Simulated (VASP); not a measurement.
# CaMg3 (Fm-3m) in VASP: a series of runs, part 3 of 3

VASP 6.6.1. Earlier steps stand in the parts before.

## Step 5: Relaxation of cell and atoms, PBEsol, target pressure 60 GPa, at which the enthalpy is minimised

INCAR reads:

```
SYSTEM = CaMg3
ALGO = Normal
EDIFF = 1E-7
EDIFFG = -0.03
ENCUT = 600
GGA = PS
GGA_COMPAT = .False.
IBRION = 2
ISIF = 3
ISMEAR = 0
LASPH = .True.
LCHARG = .False.
LREAL = .False.
LWAVE = .False.
NELM = 120
NELMIN = 4
NSW = 80
PREC = Accurate
PSTRESS = 600.0
SIGMA = 0.05
```

KPOINTS reads:

```
k-points
0
Gamma
  5 5 5
  0 0 0
```

POSCAR reads:

```
CaMg3
1.0
    0.0000000000      3.7750000000      3.7750000000
    3.7750000000      0.0000000000      3.7750000000
    3.7750000000      3.7750000000      0.0000000000
Ca Mg
1 3
Direct
    0.0000000000      0.0000000000      0.0000000000
    0.5000000000      0.5000000000      0.5000000000
    0.2500000000      0.2500000000      0.2500000000
    0.7500000000      0.7500000000      0.7500000000
```

Potentials or basis: VASP PAW PBE potentials, release 64 (Ca_sv, Mg).

Run with:

```
cat potpaw_PBE.64/Ca_sv/POTCAR potpaw_PBE.64/Mg/POTCAR > POTCAR
mpirun -np 1 vasp_std > vasp.out
```

OUTCAR:

```text
SYSTEM = CaMg3
   EDIFF = 1E-7
   EDIFFG = -0.03
   ENCUT = 600
   GGA = PS
   IBRION = 2
   ISIF = 3
   ISMEAR = 0
   LASPH = .True.
   LREAL = .False.
   NELM = 120
   NELMIN = 4
   NSW = 80
   PREC = Accurate
   PSTRESS = 600.0

 ion  position               nearest neighbor table
   1  0.000  0.000  0.000-   4 3.27   4 3.27   4 3.27   3 3.27   3 3.27   3 3.27   4 3.27   3 3.27

   2  0.500  0.500  0.500-   3 3.27   3 3.27   3 3.27   4 3.27   4 3.27   4 3.27   4 3.27   3 3.27

   3  0.250  0.250  0.250-   1 3.27   1 3.27   1 3.27   2 3.27   2 3.27   2 3.27   2 3.27   1 3.27

   4  0.750  0.750  0.750-   2 3.27   2 3.27   2 3.27   1 3.27   1 3.27   1 3.27   2 3.27   1 3.27

  LATTYP: Found a face centered cubic cell.
 ALAT       =     7.5500000000

  Lattice vectors:

 A1 = (   0.0000000000,   3.7750000000,   3.7750000000)
 A2 = (   3.7750000000,   0.0000000000,   3.7750000000)
 A3 = (   3.7750000000,   3.7750000000,   0.0000000000)

Analysis of symmetry for initial positions (statically):
=====================================================================
 Subroutine PRICEL returns:
 Original cell was already a primitive cell.

 Routine SETGRP: Setting up the symmetry group for a
 face centered cubic supercell.

 Subroutine GETGRP returns: Found 48 space group operations
 (whereof 48 operations were pure point group operations)
 out of a pool of 48 trial point group operations.

The static configuration has the point symmetry O_h .

Analysis of symmetry for dynamics (positions and initial velocities):
=====================================================================
 Subroutine PRICEL returns:
 Original cell was already a primitive cell.

 Routine SETGRP: Setting up the symmetry group for a
 face centered cubic supercell.

 Subroutine GETGRP returns: Found 48 space group operations
 (whereof 48 operations were pure point group operations)
 out of a pool of 48 trial point group operations.

The dynamic configuration has the point symmetry O_h .

 Subroutine INISYM returns: Found 48 space group operations
 (whereof 48 operations are pure point group operations),
 and found     1 'primitive' translations

----------------------------------------------------------------------------------------

                                     Primitive cell

  volume of cell :     107.5922

  direct lattice vectors                    reciprocal lattice vectors
     0.000000000  3.775000000  3.775000000    -0.132450331  0.132450331  0.132450331
     3.775000000  0.000000000  3.775000000     0.132450331 -0.132450331  0.132450331
     3.775000000  3.775000000  0.000000000     0.132450331  0.132450331 -0.132450331

  length of vectors
     5.338656198  5.338656198  5.338656198     0.229410703  0.229410703  0.229410703

  position of ions in fractional coordinates (direct lattice)
     0.000000000  0.000000000  0.000000000
     0.500000000  0.500000000  0.500000000
     0.250000000  0.250000000  0.250000000
     0.750000000  0.750000000  0.750000000

  ion indices of the primitive-cell ions
   primitive index   ion index
                 1           1
                 2           2
                 3           3
                 4           4

----------------------------------------------------------------------------------------

 KPOINTS: k-points

Automatic generation of k-mesh.
 Grid dimensions read from file:
 generate k-points for:    5    5    5

 Generating k-lattice:

  Cartesian coordinates                     Fractional coordinates (reciprocal lattice)
    -0.026490066  0.026490066  0.026490066     0.200000000  0.000000000  0.000000000
     0.026490066 -0.026490066  0.026490066     0.000000000  0.200000000  0.000000000
     0.026490066  0.026490066 -0.026490066     0.000000000  0.000000000  0.200000000

  Length of vectors
     0.045882141  0.045882141  0.045882141

  Shift w.r.t. Gamma in fractional coordinates (k-lattice)
     0.000000000  0.000000000  0.000000000

 Subroutine IBZKPT returns following result:
 ===========================================

 Found     10 irreducible k-points:

 Following reciprocal coordinates:
            Coordinates               Weight
  0.000000  0.000000  0.000000      1.000000
  0.200000  0.000000  0.000000      8.000000
  0.400000  0.000000  0.000000      8.000000
  0.200000  0.200000  0.000000      6.000000
  0.400000  0.200000  0.000000     24.000000
 -0.400000  0.200000  0.000000     24.000000
 -0.200000  0.200000  0.000000     12.000000
  0.400000  0.400000  0.000000      6.000000
 -0.400000  0.400000  0.000000     12.000000
 -0.400000  0.400000  0.200000     24.000000
   k-points           NKPTS =     10   k-points in BZ     NKDIM =     10   number of bands    NBANDS=     12
   number of dos      NEDOS =    301   number of ions     NIONS =      4
   total plane-waves  NPLWV = 110592
   dimension x,y,z NGX =    48 NGY =   48 NGZ =   48
   dimension x,y,z NGXF=    96 NGYF=   96 NGZF=   96
   ions per type =               1   3
   NGX,Y,Z   is equivalent  to a cutoff of  14.95, 14.95, 14.95 a.u.
   NGXF,Y,Z  is equivalent  to a cutoff of  29.89, 29.89, 29.89 a.u.
 SYSTEM =  CaMg3
   PREC   = accura    normal or accurate (medium, high low for compatibility)
   ISTART =      0    job   : 0-new  1-cont  2-samecut
   ICHARG =      2    charge: 1-file 2-atom 10-const
   ISPIN  =      1    spin polarized calculation?
   LNONCOLLINEAR =      F non collinear calculations
   LSORBIT =      F    spin-orbit coupling
   LASPH  =      T    aspherical Exc in radial PAW
   ENCUT  =  600.0 eV  44.10 Ry    6.64 a.u.  10.66 10.66 10.66*2*pi/ulx,y,z
   NELM   =    120;   NELMIN=  4; NELMDL= -5     # of ELM steps
   EDIFF  = 0.1E-06   stopping-criterion for ELM
   LREAL  =      F    real-space projection
   EDIFFG = -.3E-01   stopping-criterion for IOM
   NSW    =     80    number of steps for IOM
   IBRION =      2    ionic relax: 0-MD 1-quasi-New 2-CG
   NFREE  =      1    steps in history (QN), initial steepest desc. (CG)
   ISIF   =      3    stress and relaxation
   ISYM   =      2    0-nonsym 1-usesym 2-fastsym
   POTIM  = 0.5000    time-step for ionic-motion
   TEBEG  =    0.0;   TEEND  =   0.0 temperature during run
   PSTRESS=  600.0 pullay stress
   NELECT =      16.0000    total number of electrons
   NUPDOWN=      -1.0000    fix difference up-down
   EMIN   =  10.00;   EMAX   =-10.00  energy-range for DOS
   EFERMI =   0.00;   METHOD = LEGACY
   ISMEAR =     0;   SIGMA  =   0.05  broadening in eV -4-tet -1-fermi 0-gaus
   EFERMI_NEDOS =   21; number of points for ismear=-14 and -15
   IALGO  =     38    algorithm
   IMIX   =      4    mixing-type and parameters
     AMIX     =   0.40;   BMIX     =  1.00
     AMIX_MAG =   1.60;   BMIX_MAG =  1.00
  volume/ion in A,a.u.               =      26.90       181.52
  Fermi-wavevector in a.u.,A,eV,Ry     =   0.867337  1.639029 10.235302  0.752273
  Thomas-Fermi vector in A             =   1.985856
   LORBIT       =      0    0 simple, 1 ext, 2 COOP (PROOUT), +10 PAW based schemes
   GGA     = PS    functional components
   LHFCALC =     F    Hartree Fock is set to
   AEXX    =    0.0000 exact exchange contribution
   IVDW    =     0    specifies the selected vdW correction
   LEPSILON=     F    determine dielectric tensor
   LRPA    =     F    only Hartree local field effects (RPA)
 conjugate gradient relaxation of ions
 non-spin polarized calculation
 Gauss-broadening in eV      SIGMA  =   0.05
  energy-cutoff  :      600.00
  volume of cell :      107.59
 maximum number of plane-waves:      3647
 NGX is ok and might be reduce to    48
   NGX = 21   NGY = 21   NGZ = 21

--------------------------------------- Ionic step        1  -------------------------------------------

 number of electron      16.0000000 magnetization

 Free energy of the ion-electron system (eV)
  ---------------------------------------------------
  ext. energy  EPLUGINS =         0.00000000
  ---------------------------------------------------
  free energy    TOTEN  =        -7.46520810 eV

  energy without entropy =       -7.45988011  energy(sigma->0) =       -7.46254410

 E-fermi :   2.2672     XC(G=0):  -8.3907

 val. band max:        2.1982665596   @ k =   0.4000   0.0000   0.0000
 cond. band min:       2.2848991397   @ k =   0.4000   0.2000   0.0000
 fundamental gap:      0.0866325801
 Fermi energy:         2.2672253315
[... 577 lines left out ...]
  energy  without entropy=       -6.2504185190  energy(sigma->0) =       -6.25242217

  enthalpy is  TOTEN    =        21.3870884570 eV   P V=       27.6415142740

[... ionic steps 4 to 16 ...]

--------------------------------------- Ionic step       17  -------------------------------------------

 number of electron      16.0000000 magnetization

------------------------ aborting loop because EDIFF is reached ----------------------------------------
[... 75 lines left out ...]
--------------------------------------- Ionic step       19  -------------------------------------------

 number of electron      16.0000000 magnetization

 Free energy of the ion-electron system (eV)
  ---------------------------------------------------
  ext. energy  EPLUGINS =         0.00000000
  ---------------------------------------------------
  free energy    TOTEN  =        -2.11211273 eV

  energy without entropy =       -2.10565980  energy(sigma->0) =       -2.10888626

 E-fermi :   5.8920     XC(G=0): -10.8447

 val. band max:        5.8707332344   @ k =  -0.4000   0.4000   0.0000
 cond. band min:       5.8925558012   @ k =   0.2000   0.0000   0.0000
 fundamental gap:      0.0218225668
 Fermi energy:         5.8919893027
[... 183 lines left out ...]
  energy  without entropy=       -2.1056597997  energy(sigma->0) =       -2.10888626

  enthalpy is  TOTEN    =        18.5886702065 eV   P V=       20.7007829346

 reached required accuracy - stopping structural energy minimisation
```

CONTCAR:

```text
CaMg3
   1.00000000000000
    -0.0000000000000000    3.0234679499632979    3.0234679499632979
     3.0234679499632988   -0.0000000000000000    3.0234679499632979
     3.0234679499632988    3.0234679499632979    0.0000000000000000
  Ca              Mg
     1     3
Direct
     1.0000000000000000    0.0000000000000000    0.0000000000000000
     0.5000000000000000    0.5000000000000000    0.5000000000000000
     0.2500000000000000    0.2500000000000000    0.2500000000000000
     0.7500000000000000    0.7500000000000000    0.7500000000000000

  0.00000000E+00  0.00000000E+00  0.00000000E+00
  0.00000000E+00  0.00000000E+00  0.00000000E+00
  0.00000000E+00  0.00000000E+00  0.00000000E+00
  0.00000000E+00  0.00000000E+00  0.00000000E+00
```

It took 5.4 min on 1 thread of Intel Xeon Platinum 8375C at 2.90GHz (Ice Lake), shared host; peak memory 0.4 GiB.

Results:

| Item | Value |
| --- | --- |
| Free energy | -2.1121 eV |
| Relaxed volume | 13.82 Å³/atom |
| Relaxed cell | a = 4.276 Å, b = 4.276 Å, c = 4.276 Å, α = 60.00°, β = 60.00°, γ = 60.00° |
| Space group after relaxing (to 0.1 Å) | Fm-3m (No. 225) |
| Energy change on relaxing (the run minimises the enthalpy) | +1338.3 meV/atom |
| Ionic steps | 19 |
| Pressure after relaxing | 60.3 GPa |
| Band gap on the k mesh | zero (bands 8 and 9 overlap by 0.24 eV) |

The path:
| step | energy change (eV) | largest force (eV/Å) | pressure (GPa) | volume (Å³) |
| --- | --- | --- | --- | --- |
| 1 | 0.0000 | 0.0000 | -1.69 | 107.59 |
| 2 | 121.2404 | 0.0000 | 2121.23 | 13.48 |
| 3 | 1.2108 | 0.0000 | 18.64 | 73.81 |
| 4 | 2.6555 | 0.0000 | 33.60 | 64.73 |
| 5 | 5.5102 | 0.0000 | 61.84 | 54.86 |
| 6 | 5.1968 | 0.0000 | 58.81 | 55.70 |
| 7 | 5.1995 | 0.0000 | 58.83 | 55.69 |
| 8 | 5.2075 | 0.0000 | 58.91 | 55.67 |
| 9 | 5.2076 | 0.0000 | 58.91 | 55.67 |
| 10 | 5.2077 | 0.0000 | 58.91 | 55.67 |
| 11 | 5.2080 | 0.0000 | 58.92 | 55.67 |
| 12 | 5.2086 | 0.0000 | 58.92 | 55.67 |
| 13 | 5.2097 | 0.0000 | 58.93 | 55.66 |
| 14 | 5.2119 | 0.0000 | 58.95 | 55.66 |
| 15 | 5.2165 | 0.0000 | 59.00 | 55.64 |
| 16 | 5.2255 | 0.0000 | 59.09 | 55.62 |
| 17 | 5.2436 | 0.0000 | 59.26 | 55.57 |
| 18 | 5.2799 | 0.0000 | 59.61 | 55.47 |
| 19 | 5.3531 | 0.0000 | 60.32 | 55.28 |

Final structure:
```xyz
4
Lattice="0.0000 3.0235 3.0235 3.0235 0.0000 3.0235 3.0235 3.0235 0.0000" Properties=species:S:1:pos:R:3 pbc="T T T"
Ca    0.0000    3.0235    3.0235
Mg    3.0235    3.0235    3.0235
Mg    1.5117    1.5117    1.5117
Mg    4.5352    4.5352    4.5352
```

Caveat: the cell is relaxed towards a set pressure, so the run minimises the enthalpy, not the energy; the volume moved by over 15 % at a fixed basis, so the end points are rough; the PAW data sets were made with another functional, which shifts forces and pressure a little.

## Step 6: The runs side by side

| cell | gap on the mesh (eV) | pressure (GPa) |
| --- | --- | --- |
| relaxed | none | 0.0 |
| relaxed to 20 GPa | none | 19.7 |
| relaxed to 40 GPa | none | 40.1 |
| relaxed to 60 GPa | none | 60.3 |

Alike in all rows: task relaxation of cell and atoms; level PBEsol; potentials or basis VASP PAW PBE potentials, release 64 (Ca_sv, Mg); no spin polarisation; k mesh 5 × 5 × 5; cutoff (eV) 600; smearing gaussian 0.05 eV.

Caveats: the PAW data sets were made with another functional, which shifts forces and pressure a little; the cell is relaxed towards a set pressure, so the run minimises the enthalpy, not the energy (at least some runs); the volume moved by over 15 % at a fixed basis, so the end points are rough (at least some runs).

Absolute energies hang on the potentials; compare differences alone.

The gap in the log of VASP goes by the Fermi energy; the results here count the filled bands.